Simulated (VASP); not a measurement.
Method: PBE GGA, VASP's PBE PAW potentials (set 64) (plane waves; VASP).

A VASP calculation is set up with these files.

**KPOINTS**
```
Automatic mesh
0
Gamma
2 2 2
0 0 0
```

### INCAR
```
! general
SYSTEM  = LaScO3
PREC    = Accurate
ENCUT   = 200   ! plane-wave cut-off (eV)
LREAL   = Auto
LASPH   = .TRUE.

! electronic loop
EDIFF   = 1E-6   ! SCF stop (eV)
NELM    = 100   ! most electronic steps
ALGO    = Normal   ! blocked Davidson
LMAXMIX = 6   ! l cut-off of mixed one-centre charges

! smearing
ISMEAR  = 0   ! Gaussian
SIGMA   = 0.01   ! width (eV)

! functional
GGA     = PE   ! PBE

! ions
ISIF    = 2

! output
LWAVE   = .FALSE.
LCHARG  = .FALSE.
```

File POSCAR:
```
LaScO3
1
    5.8905830000     0.0000000000     0.0000000000
    0.0000000000     8.2237940000     0.0000000000
    0.0000000000     0.0000000000     5.7703360000
La Sc O
4 4 12
Direct
  0.9553800000   0.2500000000   0.0114600000
  0.0446200000   0.7500000000   0.9885400000
  0.5446200000   0.7500000000   0.5114600000
  0.4553800000   0.2500000000   0.4885400000
  0.5000000000   0.0000000000   0.0000000000
  0.0000000000   0.0000000000   0.5000000000
  0.0000000000   0.5000000000   0.5000000000
  0.5000000000   0.5000000000   0.0000000000
  0.5337700000   0.2500000000   0.8994800000
  0.4662300000   0.7500000000   0.1005200000
  0.9662300000   0.7500000000   0.3994800000
  0.0337700000   0.2500000000   0.6005200000
  0.2962800000   0.9464800000   0.7036200000
  0.7037200000   0.0535200000   0.2963800000
  0.2037200000   0.0535200000   0.2036200000
  0.7962800000   0.9464800000   0.7963800000
  0.7962800000   0.5535200000   0.7963800000
  0.2037200000   0.4464800000   0.2036200000
  0.7037200000   0.4464800000   0.2963800000
  0.2962800000   0.5535200000   0.7036200000
```

POTCAR, in this order: La Sc_sv O (PBE.64 set). Program: vasp_std.

What VASP printed:

**OSZICAR**
```
       N       E                     dE             d eps       ncg     rms          rms(c)
DAV:   1     0.174386495429E+04    0.17439E+04   -0.39204E+04  1568   0.982E+02
DAV:   2     0.319457388637E+03   -0.14244E+04   -0.13409E+04  1664   0.422E+02
DAV:   3    -0.101325382489E+03   -0.42078E+03   -0.40584E+03  2200   0.189E+02
DAV:   4    -0.189030814561E+03   -0.87705E+02   -0.85714E+02  2528   0.770E+01
DAV:   5    -0.194434911485E+03   -0.54041E+01   -0.53967E+01  2752   0.233E+01    0.355E+01
DAV:   6    -0.181330799932E+03    0.13104E+02   -0.32574E+01  2320   0.298E+01    0.195E+01
DAV:   7    -0.179525872063E+03    0.18049E+01   -0.81110E+00  2400   0.139E+01    0.570E+00
DAV:   8    -0.179430337005E+03    0.95535E-01   -0.18017E+00  2384   0.582E+00    0.144E+00
DAV:   9    -0.179420584169E+03    0.97528E-02   -0.46320E-01  2600   0.281E+00    0.696E-01
DAV:  10    -0.179415423700E+03    0.51605E-02   -0.11918E-01  2448   0.166E+00    0.155E-01
DAV:  11    -0.179416631042E+03   -0.12073E-02   -0.12283E-02  2832   0.484E-01    0.168E-01
DAV:  12    -0.179416142238E+03    0.48880E-03   -0.38010E-03  2616   0.285E-01    0.349E-02
DAV:  13    -0.179416194415E+03   -0.52178E-04   -0.36900E-04  2736   0.917E-02    0.117E-02
DAV:  14    -0.179416193850E+03    0.56484E-06   -0.75649E-05  2776   0.404E-02    0.903E-03
DAV:  15    -0.179416194244E+03   -0.39361E-06   -0.19018E-05  2536   0.189E-02    0.390E-03
DAV:  16    -0.179416194189E+03    0.54990E-07   -0.49927E-06  1680   0.962E-03
   1 F= -.17941619E+03 E0= -.17941619E+03  d E =-.132078E-11
```

OUTCAR:
```
------------------------ aborting loop because EDIFF is reached ----------------------------------------
  FORCE on cell =-STRESS in cart. coord.  units (eV):
  Direction    XX          YY          ZZ          XY          YZ          ZX
  --------------------------------------------------------------------------------------
  Total     -247.2179472   -246.4870833   -248.8232595      0.0000000      0.0000000      0.0000000
  in kB    -1416.9645113  -1412.7754618  -1426.1655849      0.0000000      0.0000000      0.0000000
  external PRESSURE =   -1418.6351860 kB  Pullay stress =       0.0000000 kB
  volume of cell :      279.53
      direct lattice vectors                 reciprocal lattice vectors
     5.890583000  0.000000000  0.000000000     0.169762484  0.000000000  0.000000000
     0.000000000  8.223794000  0.000000000     0.000000000  0.121598377  0.000000000
     0.000000000  0.000000000  5.770336000     0.000000000  0.000000000  0.173300134
  FREE ENERGIE OF THE ION-ELECTRON SYSTEM (eV)
  ---------------------------------------------------
  free  energy   TOTEN  =      -179.4161941888 eV

  energy  without entropy=     -179.4161941888  energy(sigma->0) =     -179.41619419
```
(Selected blocks of OUTCAR.)

OUTCAR:
```
 val. band max:        4.4845878232   @ k =   0.0000   0.0000   0.0000

 cond. band min:       8.5536982209   @ k =   0.0000   0.0000   0.0000


 Fermi energy:         4.5294161872

 k-point     1 :       0.0000    0.0000    0.0000
  band No.  band energies     occupation
      1     -42.3510      2.00000
      2     -42.3459      2.00000
      3     -42.3225      2.00000
      4     -42.3161      2.00000
      5     -25.3535      2.00000
      6     -25.3285      2.00000
      7     -25.2778      2.00000
      8     -25.2534      2.00000
      9     -21.1775      2.00000
     10     -21.1539      2.00000
     11     -21.1493      2.00000
     12     -21.1493      2.00000
     13     -21.1438      2.00000
     14     -21.1244      2.00000
     15     -21.0521      2.00000
     16     -21.0355      2.00000
     17     -21.0337      2.00000
     18     -21.0302      2.00000
     19     -21.0220      2.00000
     20     -21.0175      2.00000
     21     -13.1086      2.00000
     22     -12.7593      2.00000
     23     -12.7319      2.00000
     24     -12.6719      2.00000
     25     -12.6410      2.00000
     26     -12.5524      2.00000
     27     -12.4378      2.00000
     28     -12.3948      2.00000
     29     -12.1804      2.00000
     30     -12.1587      2.00000
     31     -11.9679      2.00000
     32     -11.9562      2.00000
     33      -9.0836      2.00000
     34      -9.0651      2.00000
     35      -9.0597      2.00000
     36      -8.9956      2.00000
     37      -8.9286      2.00000
     38      -8.7960      2.00000
     39      -8.7178      2.00000
     40      -8.5787      2.00000
     41      -8.5116      2.00000
     42      -8.4091      2.00000
     43      -8.3484      2.00000
     44      -8.1362      2.00000
     45       1.3683      2.00000
     46       1.5187      2.00000
     47       1.5617      2.00000
     48       1.6117      2.00000
     49       2.0292      2.00000
     50       2.0693      2.00000
     51       2.1056      2.00000
...
```

At this cut-off the stress carries a Pulay error, which pulls relaxed volumes low.

The structure comes from a computed database's LaScO3 entry; how it stands against other phases isn't given here. The cell was not relaxed at this level. The k-mesh is coarse (spacing up to 0.54 per Å, 2π included), so the numbers may not be converged in it. The run is one of a series of settings (ENCUT = 200, KPOINTS 2×2×2 Γ-centred mesh against the base run), some of them coarse on purpose.
